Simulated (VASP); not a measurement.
These are PBEsol GGA, VASP's PBE PAW potentials (set 64) (plane waves; VASP 6.6.1) values and carry that method's errors.

The input files of a VASP run:

### POSCAR
```
ZrB2
1.0
  1.5773694155  -2.7320844331   0.0000000000
  1.5773694155   2.7320844331   0.0000000000
  0.0000000000   0.0000000000   3.5119726413
Zr B
1 2
direct
  0.0000000000   0.0000000000   0.0000000000
  0.3333330000   0.6666670000   0.5000000000
  0.6666670000   0.3333330000   0.5000000000
```

### INCAR
```
ENCUT = 520   # plane-wave cut-off (eV)
LORBIT = 11
LCHARG = F
LMAXMIX = 4
ICHARG = 11   # fixed density
GGA = PS
NELM = 100   # most electronic steps
PREC = Accurate
LWAVE = F
ALGO = Normal
LREAL = F   # projection in real space or not
EDIFF = 1E-7   # SCF stop (eV)
ISMEAR = 0   # Gaussian
SIGMA = 0.05
SYSTEM = ZrB2
LASPH = T   # aspherical one-centre terms
```

File KPOINTS:
```
k-points along high-symmetry lines
10
Line-mode
Reciprocal
  0.000000   0.000000   0.000000 ! GAMMA
 -0.000000   0.500000   0.000000 ! M

 -0.000000   0.500000   0.000000 ! M
 -0.333333   0.666667   0.000000 ! K

 -0.333333   0.666667   0.000000 ! K
  0.000000   0.000000   0.000000 ! GAMMA

  0.000000   0.000000   0.000000 ! GAMMA
  0.000000   0.000000   0.500000 ! A

  0.000000   0.000000   0.500000 ! A
 -0.000000   0.500000   0.500000 ! L

 -0.000000   0.500000   0.500000 ! L
 -0.333333   0.666667   0.500000 ! H

 -0.333333   0.666667   0.500000 ! H
  0.000000   0.000000   0.500000 ! A

 -0.000000   0.500000   0.500000 ! L
 -0.000000   0.500000   0.000000 ! M

 -0.333333   0.666667   0.500000 ! H
 -0.333333   0.666667   0.000000 ! K
```

POTCAR, in this order: Zr_sv B (PBE.64 set). Program: vasp_std. Read from the step before: CHGCAR.

What VASP printed:

OSZICAR:
```
       N       E                     dE             d eps       ncg     rms          rms(c)
DAV:   1     0.112134526868E+03    0.11213E+03   -0.10060E+04  2348   0.138E+03
DAV:   2    -0.201674832222E+02   -0.13230E+03   -0.12813E+03  2768   0.340E+02
DAV:   3    -0.253480098684E+02   -0.51805E+01   -0.51228E+01  3845   0.572E+01
DAV:   4    -0.254325051975E+02   -0.84495E-01   -0.84463E-01  2796   0.694E+00
DAV:   5    -0.254347385455E+02   -0.22333E-02   -0.22333E-02  3594   0.816E-01
DAV:   6    -0.254347536076E+02   -0.15062E-04   -0.15061E-04  2881   0.761E-02
DAV:   7    -0.254347537821E+02   -0.17445E-06   -0.17521E-06  3535   0.698E-03
DAV:   8    -0.254347537844E+02   -0.23215E-08   -0.25222E-08  2052   0.834E-04
   1 F= -.25434754E+02 E0= -.25433482E+02  d E =-.254382E-02
```

**OUTCAR**
```
 val. band max:       10.9172419349   @ k =  -0.1111   0.5556   0.0000

 cond. band min:      10.9546248239   @ k =   0.0000   0.0000   0.4444



 k-point     1 :       0.0000    0.0000    0.0000
  band No.  band energies     occupation
      1     -37.8469      2.00000
      2     -16.0870      2.00000
      3     -15.4940      2.00000
      4     -15.4940      2.00000
      5      -2.1698      2.00000
      6       7.9394      2.00000
      7       7.9394      2.00000
      8       7.9490      2.00000
      9       8.2954      2.00000
     10      14.0670      0.00000
     11      14.0670      0.00000
     12      14.8891      0.00000
     13      14.8891      0.00000

 k-point     2 :       0.0000    0.0556    0.0000
  band No.  band energies     occupation
      1     -37.8431      2.00000
      2     -16.0815      2.00000
      3     -15.5267      2.00000
      4     -15.5011      2.00000
      5      -2.1064      2.00000
      6       7.7522      2.00000
      7       7.9433      2.00000
      8       8.0113      2.00000
      9       8.2204      2.00000
     10      14.0262      0.00000
     11      14.1758      0.00000
     12      14.4097      0.00000
     13      14.5639      0.00000

 k-point     3 :       0.0000    0.1111    0.0000
  band No.  band energies     occupation
      1     -37.8324      2.00000
      2     -16.0655      2.00000
      3     -15.6198      2.00000
      4     -15.5213      2.00000
      5      -1.9199      2.00000
      6       7.2558      2.00000
      7       7.9471      2.00000
      8       8.0198      2.00000
      9       8.1797      2.00000
     10      13.6817      0.00000
     11      13.9118      0.00000
     12      14.1813      0.00000
     13      14.4366      0.00000

 k-point     4 :       0.0000    0.1667    0.0000
  band No.  band energies     occupation
      1     -37.8158      2.00000
      2     -16.0409      2.00000
      3     -15.7595      2.00000
      4     -15.5520      2.00000
...
```

The density is held fixed in this step, so its total energy and stress have no physical meaning.

The compound is ZrB2 in the AlB2 type structure. It was relaxed first. It is a metal: the "val. band max" and "cond. band min" in the OUTCAR are only the highest filled and lowest empty levels among the k-points sampled, and the small space between them is no band gap.
